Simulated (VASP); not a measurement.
VASP runs on Ni (fcc) share one base input (PBE GGA, plane waves, VASP's PBE PAW potentials (set 64)) and change the settings named in each case.

INCAR:
```
SYSTEM=Ni
PREC=Accurate; ENCUT=400; LREAL=F
LASPH=T
EDIFF=1E-6; NELM=100; ALGO=Normal
LMAXMIX=4
ISMEAR=1; SIGMA=0.1
GGA=PE
ISPIN=2; MAGMOM=0.8
ISIF=2
LWAVE=F; LCHARG=F; LORBIT=10
```

**KPOINTS**
```
Automatic mesh
0
Gamma
16 16 16
0 0 0
```

POSCAR:
```
Ni
1.0
  0.0000000000   1.7414450000   1.7102100000
  1.7413430000   0.0000000000   1.7102100000
  1.7413430000   1.7414450000   0.0000000000
Ni
1
Cart
  0.0000000000   0.0000000000   0.0000000000
```

POTCAR, in this order: Ni (PBE.64 set). Program: vasp_std.

| change | E(σ→0) (eV/atom) | pressure (GPa) | moment (μB) | −TS (eV) |
|---|---|---|---|---|
| base run | -5.4554 | 9.71 | 0.59 | 0.0002 |
| ISPIN = 1, the spin start removed | -5.3964 | 8.76 | - | -0.0022 |
| MAGMOM = 0 | -5.3964 | 8.75 | 0.00 | -0.0022 |
| MAGMOM = 0.16 | -5.4554 | 9.73 | 0.59 | 0.0002 |
| MAGMOM = 2.8 | -5.4554 | 9.74 | 0.59 | 0.0002 |
| NUPDOWN = 0 | -5.3964 | 8.75 | 0.00 | -0.0022 |
| NUPDOWN = 1 | ___ | ___ | 1.00 | ___ |
| NUPDOWN = 2 | ___ | ___ | 2.00 | ___ |

### Question
Fill in the missing entries.

### Answer

- NUPDOWN = 1, E(σ→0) (eV/atom): -5.3457
- NUPDOWN = 1, pressure (GPa): 14.12
- NUPDOWN = 1, −TS (eV): -0.0008
- NUPDOWN = 2, E(σ→0) (eV/atom): -3.6088
- NUPDOWN = 2, pressure (GPa): 40.72
- NUPDOWN = 2, −TS (eV): 0.0005

Left out are runs that ran out of time, are held back, or changed the cell or the kind of run, fixed moments of cells without a moment, rows past the twelfth, gaps on odd meshes, pressures of charged cells and columns that move by less than the noise.

The compound is Ni in the fcc structure. The cell was not relaxed at this level, it is distorted from the ideal structure.
